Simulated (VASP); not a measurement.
# Mg3SbF3 (P4mm) in VASP: single point with PBEsol

Aim: the single point of Mg3SbF3 with PBEsol.

Program: VASP 6.6.1. These are calculated values, not measurements. Logs are shortened: lines on timing, memory, paths and dates and some standing lists are left out, and cuts for length are marked.

## 1. The cell of the first run

It takes space group P4mm (No. 99, tetragonal). Conventional cell: a = 5.091 Å, b = 5.091 Å, c = 5.091 Å, α = 90.00°, β = 90.00°, γ = 90.00°. Within 2.2 Å of Mg (site symmetry 2mm) lie 1 F at 1.68 Å. Within 3.3 Å of Mg (site symmetry 4mm) lie 2 Sb at 2.53 to 2.56 Å and 4 F at 2.57 Å and 4 Mg at 3.27 Å. Within 3.4 Å of Sb (site symmetry 4mm) lie 6 Mg at 2.53 to 2.59 Å and 4 F at 3.36 Å. F (site symmetry 2mm) has 1 Mg at 1.68 Å within 2.2 Å. Within 3.4 Å of F (site symmetry 4mm) lie 4 Mg at 2.57 Å and 4 F at 3.28 Å.

## 2. Single point, PBEsol (atoms displaced along a vibrational mode)

File INCAR:

```
SYSTEM = Mg3SbF3
PREC = Accurate ; ENCUT = 520
EDIFF = 1E-6 ; ISMEAR = 0
SIGMA = 0.02 ; LREAL = .False.
LASPH = .True. ; NELM = 100
ALGO = Normal ; ISIF = 2
LWAVE = .False. ; LCHARG = .True.
GGA = PS ; LELF = .True.
LVHAR = .True. ; NBANDS = 25
```

File KPOINTS:

```
regular mesh
0
Gamma
  6 6 6
  0 0 0
```

File POSCAR:

```
Mg3SbF3
1.0
    5.0906256776      0.0000000000      0.0000000000
    0.0000000000      5.0906256776      0.0000000000
    0.0000000000      0.0000000000      5.0906256776
Mg Sb F
3 1 3
Direct
    0.0000000000      0.4116022217      0.5000000000
    0.5000000000      0.0071549309      0.5000000000
    0.5000000000      0.4116022217      0.0000000000
    0.5000000000      0.5108595629      0.5000000000
    0.5000000000      0.0807970326      0.0000000000
    0.0000000000      0.4858317478      0.0000000000
    0.0000000000      0.0807970326      0.5000000000
```

Potentials or basis: VASP PAW PBE potentials, release 64 (Mg, Sb, F).

Run with:

```sh
$ cat potpaw_PBE.64/Mg/POTCAR potpaw_PBE.64/Sb/POTCAR potpaw_PBE.64/F/POTCAR > POTCAR
$ mpirun -np 1 vasp_std > vasp.out
```

OUTCAR:

```text
SYSTEM = Mg3SbF3
   PREC = Accurate
   ENCUT = 520
   EDIFF = 1E-6
   ISMEAR = 0
   LREAL = .False.
   LASPH = .True.
   NELM = 100
   ISIF = 2
   GGA = PS

 ion  position               nearest neighbor table
   1  0.000  0.412  0.500-   7 1.68   6 2.57   6 2.57   4 2.59   4 2.59   2 3.27   2 3.27   3 3.60
                             3 3.60   3 3.60   3 3.60
   2  0.500  0.007  0.500-   4 2.53   4 2.56   5 2.57   7 2.57   5 2.57   7 2.57   3 3.27   3 3.27
                             1 3.27   1 3.27
   3  0.500  0.412  0.000-   5 1.68   6 2.57   6 2.57   4 2.59   4 2.59   2 3.27   2 3.27   1 3.60
                             1 3.60   1 3.60   1 3.60
   4  0.500  0.511  0.500-   2 2.53   2 2.56   3 2.59   3 2.59   1 2.59   1 2.59
   5  0.500  0.081  0.000-   3 1.68   2 2.57   2 2.57
   6  0.000  0.486  0.000-   1 2.57   3 2.57   1 2.57   3 2.57
   7  0.000  0.081  0.500-   1 1.68   2 2.57   2 2.57

  LATTYP: Found a simple cubic cell.
 ALAT       =     5.0906256776

  Lattice vectors:

 A1 = (   5.0906256776,   0.0000000000,   0.0000000000)
 A2 = (   0.0000000000,   5.0906256776,   0.0000000000)
 A3 = (   0.0000000000,   0.0000000000,   5.0906256776)

Analysis of symmetry for initial positions (statically):
=====================================================================
 Subroutine PRICEL returns:
 Original cell was already a primitive cell.

 Routine SETGRP: Setting up the symmetry group for a
 simple cubic supercell.

 Subroutine GETGRP returns: Found  8 space group operations
 (whereof  8 operations were pure point group operations)
 out of a pool of 48 trial point group operations.

The static configuration has the point symmetry C_4v.

Analysis of symmetry for dynamics (positions and initial velocities):
=====================================================================
 Subroutine PRICEL returns:
 Original cell was already a primitive cell.

 Routine SETGRP: Setting up the symmetry group for a
 simple cubic supercell.

 Subroutine GETGRP returns: Found  8 space group operations
 (whereof  8 operations were pure point group operations)
 out of a pool of 48 trial point group operations.

The dynamic configuration has the point symmetry C_4v.

 Subroutine INISYM returns: Found  8 space group operations
 (whereof  8 operations are pure point group operations),
 and found     1 'primitive' translations

----------------------------------------------------------------------------------------

                                     Primitive cell

  volume of cell :     131.9209

  direct lattice vectors                    reciprocal lattice vectors
     5.090625678  0.000000000  0.000000000     0.196439507  0.000000000  0.000000000
     0.000000000  5.090625678  0.000000000     0.000000000  0.196439507  0.000000000
     0.000000000  0.000000000  5.090625678     0.000000000  0.000000000  0.196439507

  length of vectors
     5.090625678  5.090625678  5.090625678     0.196439507  0.196439507  0.196439507

  position of ions in fractional coordinates (direct lattice)
     0.000000000  0.411602222  0.500000000
     0.500000000  0.007154931  0.500000000
     0.500000000  0.411602222  0.000000000
     0.500000000  0.510859563  0.500000000
     0.500000000  0.080797033  0.000000000
     0.000000000  0.485831748  0.000000000
     0.000000000  0.080797033  0.500000000

  ion indices of the primitive-cell ions
   primitive index   ion index
                 1           1
                 2           2
                 3           3
                 4           4
                 5           5
                 6           6
                 7           7

----------------------------------------------------------------------------------------

 KPOINTS: regular mesh

Automatic generation of k-mesh.
 Grid dimensions read from file:
 generate k-points for:    6    6    6

 Generating k-lattice:

  Cartesian coordinates                     Fractional coordinates (reciprocal lattice)
     0.032739918  0.000000000  0.000000000     0.166666667  0.000000000  0.000000000
     0.000000000  0.032739918  0.000000000     0.000000000  0.166666667  0.000000000
     0.000000000  0.000000000  0.032739918     0.000000000  0.000000000  0.166666667

  Length of vectors
     0.032739918  0.032739918  0.032739918

  Shift w.r.t. Gamma in fractional coordinates (k-lattice)
     0.000000000  0.000000000  0.000000000

 Subroutine IBZKPT returns following result:
 ===========================================

 Found     40 irreducible k-points:

 Following reciprocal coordinates:
            Coordinates               Weight
  0.000000  0.000000  0.000000      1.000000
  0.166667  0.000000  0.000000      4.000000
  0.000000  0.166667  0.000000      2.000000
  0.333333  0.000000  0.000000      4.000000
  0.000000  0.333333  0.000000      2.000000
  0.500000  0.000000  0.000000      2.000000
[... 16 lines left out ...]
  0.166667  0.166667  0.166667      8.000000
  0.333333  0.166667  0.166667     16.000000
 [... further k-points ...]
   k-points           NKPTS =     40   k-points in BZ     NKDIM =     40   number of bands    NBANDS=     25
   number of dos      NEDOS =    301   number of ions     NIONS =      7
   total plane-waves  NPLWV =  64000
   dimension x,y,z NGX =    40 NGY =   40 NGZ =   40
   dimension x,y,z NGXF=    80 NGYF=   80 NGZF=   80
   ions per type =               3   1   3
   NGX,Y,Z   is equivalent  to a cutoff of  13.06, 13.06, 13.06 a.u.
   NGXF,Y,Z  is equivalent  to a cutoff of  26.13, 26.13, 26.13 a.u.
 SYSTEM =  Mg3SbF3
   PREC   = accura    normal or accurate (medium, high low for compatibility)
   ISTART =      0    job   : 0-new  1-cont  2-samecut
   ICHARG =      2    charge: 1-file 2-atom 10-const
   ISPIN  =      1    spin polarized calculation?
   LNONCOLLINEAR =      F non collinear calculations
   LSORBIT =      F    spin-orbit coupling
   LASPH  =      T    aspherical Exc in radial PAW
   ENCUT  =  520.0 eV  38.22 Ry    6.18 a.u.   9.47  9.47  9.47*2*pi/ulx,y,z
   NELM   =    100;   NELMIN=  2; NELMDL= -5     # of ELM steps
   EDIFF  = 0.1E-05   stopping-criterion for ELM
   LREAL  =      F    real-space projection
   EDIFFG = 0.1E-04   stopping-criterion for IOM
   NSW    =      0    number of steps for IOM
   IBRION =     -1    ionic relax: 0-MD 1-quasi-New 2-CG
   NFREE  =      0    steps in history (QN), initial steepest desc. (CG)
   ISIF   =      2    stress and relaxation
   ISYM   =      2    0-nonsym 1-usesym 2-fastsym
   POTIM  = 0.5000    time-step for ionic-motion
   TEBEG  =    0.0;   TEEND  =   0.0 temperature during run
   PSTRESS=    0.0 pullay stress
   NELECT =      32.0000    total number of electrons
   NUPDOWN=      -1.0000    fix difference up-down
   EMIN   =  10.00;   EMAX   =-10.00  energy-range for DOS
   EFERMI =   0.00;   METHOD = LEGACY
   ISMEAR =     0;   SIGMA  =   0.02  broadening in eV -4-tet -1-fermi 0-gaus
   EFERMI_NEDOS =   21; number of points for ismear=-14 and -15
   IALGO  =     38    algorithm
   IMIX   =      4    mixing-type and parameters
     AMIX     =   0.40;   BMIX     =  1.00
     AMIX_MAG =   1.60;   BMIX_MAG =  1.00
  volume/ion in A,a.u.               =      18.85       127.18
  Fermi-wavevector in a.u.,A,eV,Ry     =   1.020987  1.929386 14.182917  1.042415
  Thomas-Fermi vector in A             =   2.154587
   LORBIT       =      0    0 simple, 1 ext, 2 COOP (PROOUT), +10 PAW based schemes
   GGA     = PS    functional components
   LHFCALC =     F    Hartree Fock is set to
   AEXX    =    0.0000 exact exchange contribution
   IVDW    =     0    specifies the selected vdW correction
   LEPSILON=     F    determine dielectric tensor
   LRPA    =     F    only Hartree local field effects (RPA)
 non-spin polarized calculation
 Gauss-broadening in eV      SIGMA  =   0.02
  energy-cutoff  :      520.00
  volume of cell :      131.92
 maximum number of plane-waves:      3596
 NGX is ok and might be reduce to    40
   NGX = 19   NGY = 19   NGZ = 19

 number of electron      32.0000025 magnetization

 Free energy of the ion-electron system (eV)
  ---------------------------------------------------
  ext. energy  EPLUGINS =         0.00000000
  ---------------------------------------------------
  free energy    TOTEN  =       -27.91312665 eV

  energy without entropy =      -27.91312665  energy(sigma->0) =      -27.91312665

 E-fermi :   1.0731     XC(G=0):  -8.4463

 val. band max:        0.9397164361   @ k =   0.0000   0.0000   0.0000
 cond. band min:       3.9325979071   @ k =   0.0000   0.0000   0.0000
 fundamental gap:      2.9928814711
 Fermi energy:         1.0731340509

 k-point     1 :       0.0000    0.0000    0.0000
  band No.  band energies     occupation
      1     -21.3155      2.00000
      2     -21.2507      2.00000
      3     -19.5411      2.00000
      4      -7.5172      2.00000
      5      -3.5842      2.00000
      6      -3.5842      2.00000
[... 17 lines left out ...]
     24       9.7114      0.00000
     25      10.0535      0.00000

 k-point     2 :       0.1667    0.0000    0.0000
  band No.  band energies     occupation
      1     -21.3107      2.00000
      2     -21.2544      2.00000
      3     -19.5406      2.00000
      4      -7.5169      2.00000
      5      -3.5536      2.00000
      6      -3.5300      2.00000
[... 17 lines left out ...]
     24       9.7311      0.00000
     25      10.2360      0.00000

 k-point     3 :       0.0000    0.1667    0.0000
  band No.  band energies     occupation
      1     -21.3146      2.00000
      2     -21.2500      2.00000
      3     -19.5412      2.00000
      4      -7.4991      2.00000
      5      -3.5582      2.00000
      6      -3.5582      2.00000
[... 17 lines left out ...]
     24      10.3115      0.00000
     25      10.3115      0.00000

 k-point     4 :       0.3333    0.0000    0.0000
  band No.  band energies     occupation
      1     -21.2981      2.00000
      2     -21.2652      2.00000
      3     -19.5398      2.00000
      4      -7.5165      2.00000
      5      -3.4862      2.00000
      6      -3.4307      2.00000
[... 17 lines left out ...]
     24       9.5718      0.00000
     25       9.7353      0.00000

 k-point     5 :       0.0000    0.3333    0.0000
  band No.  band energies     occupation
      1     -21.3125      2.00000
      2     -21.2492      2.00000
      3     -19.5416      2.00000
      4      -7.4625      2.00000
      5      -3.5035      2.00000
      6      -3.5035      2.00000
[... 17 lines left out ...]
     24      10.5247      0.00000
     25      10.7720      0.00000

 k-point     6 :       0.5000    0.0000    0.0000
  band No.  band energies     occupation
      1     -21.2820      2.00000
      2     -21.2803      2.00000
      3     -19.5394      2.00000
      4      -7.5166      2.00000
      5      -3.4483      2.00000
      6      -3.3471      2.00000
[... 17 lines left out ...]
     24       9.7300      0.00000
     25       9.8652      0.00000
[... 393 lines left out ...]
 k-point    21 :       0.5000    0.5000    0.0000
  band No.  band energies     occupation
      1     -21.2794      2.00000
      2     -21.2775      2.00000
      3     -19.5396      2.00000
      4      -7.3407      2.00000
      5      -3.7452      2.00000
      6      -3.5675      2.00000
[... 17 lines left out ...]
     24       9.7245      0.00000
     25      10.0562      0.00000

 k-point    22 :       0.5000    0.0000    0.5000
  band No.  band energies     occupation
      1     -21.2791      2.00000
      2     -21.2791      2.00000
      3     -19.5379      2.00000
      4      -7.4460      2.00000
      5      -3.4128      2.00000
      6      -3.3636      2.00000
[... 17 lines left out ...]
     24      10.2218      0.00000
     25      10.2665      0.00000

 k-point    23 :       0.1667    0.1667    0.1667
  band No.  band energies     occupation
      1     -21.3059      2.00000
      2     -21.2573      2.00000
      3     -19.5406      2.00000
      4      -7.4824      2.00000
      5      -3.6410      2.00000
      6      -3.4530      2.00000
[... 17 lines left out ...]
     24      10.0849      0.00000
     25      10.4556      0.00000

 k-point    24 :       0.3333    0.1667    0.1667
  band No.  band energies     occupation
      1     -21.2944      2.00000
      2     -21.2664      2.00000
      3     -19.5395      2.00000
      4      -7.4617      2.00000
      5      -3.6498      2.00000
      6      -3.4054      2.00000
[... 17 lines left out ...]
     24      10.1553      0.00000
     25      10.4458      0.00000

 [... further k-points ...]
[... 5 lines left out ...]
  --------------------------------------------------------------------------------------
  -------------------------------------------------------------------------------------
  Total        0.4611458     19.1453991      0.4611458     -0.0000000      0.0000000     -0.0000000
  in kB        5.6006102    232.5206429      5.6006102     -0.0000000      0.0000000     -0.0000000
  external PRESSURE =      81.2406211 kB  Pullay stress =       0.0000000 kB

 VOLUME and BASIS-vectors are now :
 -----------------------------------------------------------------------------
  energy-cutoff  :      520.00
  volume of cell :      131.92
      direct lattice vectors                 reciprocal lattice vectors
     5.090625678  0.000000000  0.000000000     0.196439507  0.000000000  0.000000000
     0.000000000  5.090625678  0.000000000     0.000000000  0.196439507  0.000000000
     0.000000000  0.000000000  5.090625678     0.000000000  0.000000000  0.196439507

 POSITION                                       TOTAL-FORCE (eV/Angst)
 -----------------------------------------------------------------------------------
      0.00000      2.09531      2.54531        -0.000000      3.307443     -0.000000
      2.54531      0.03642      2.54531        -0.000000      0.099792     -0.000000
      2.54531      2.09531      0.00000        -0.000000      3.307443     -0.000000
      2.54531      2.60059      2.54531        -0.000000      1.309360      0.000000
      2.54531      0.41131      0.00000        -0.000000     -3.812492     -0.000000
      0.00000      2.47319      0.00000        -0.000000     -0.399054      0.000000
      0.00000      0.41131      2.54531         0.000000     -3.812492     -0.000000
 -----------------------------------------------------------------------------------
    total drift:                                0.000000     -0.000001     -0.000000

  FREE ENERGIE OF THE ION-ELECTRON SYSTEM (eV)
  ---------------------------------------------------
  free  energy   TOTEN  =       -27.9131266469 eV

  energy  without entropy=      -27.9131266469  energy(sigma->0) =      -27.91312665
```

It took 88 s on 1 thread of Intel Xeon Platinum 8488C (Sapphire Rapids), shared host; peak memory 0.31 GiB.

Results:

| Quantity | Value |
| --- | --- |
| Free energy | -27.9131 eV |
| Pressure | 8.1 GPa |
| Largest force | 3.812 eV/Å |
| Band gap on the k mesh | 2.99 eV |

Forces on the atoms (eV/Å):
```
Mg   0.000  3.307  0.000
Mg   0.000  0.100  0.000
Mg   0.000  3.307  0.000
Sb   0.000  1.309  0.000
F    0.000 -3.812  0.000
F    0.000 -0.399  0.000
F    0.000 -3.812  0.000
```

Caveat: the cell differs from its parent crystal (atoms displaced along a vibrational mode); the PAW data sets were made with another functional, which shifts forces and pressure a little; spin-orbit coupling is left out, which moves the levels of the heavy elements.
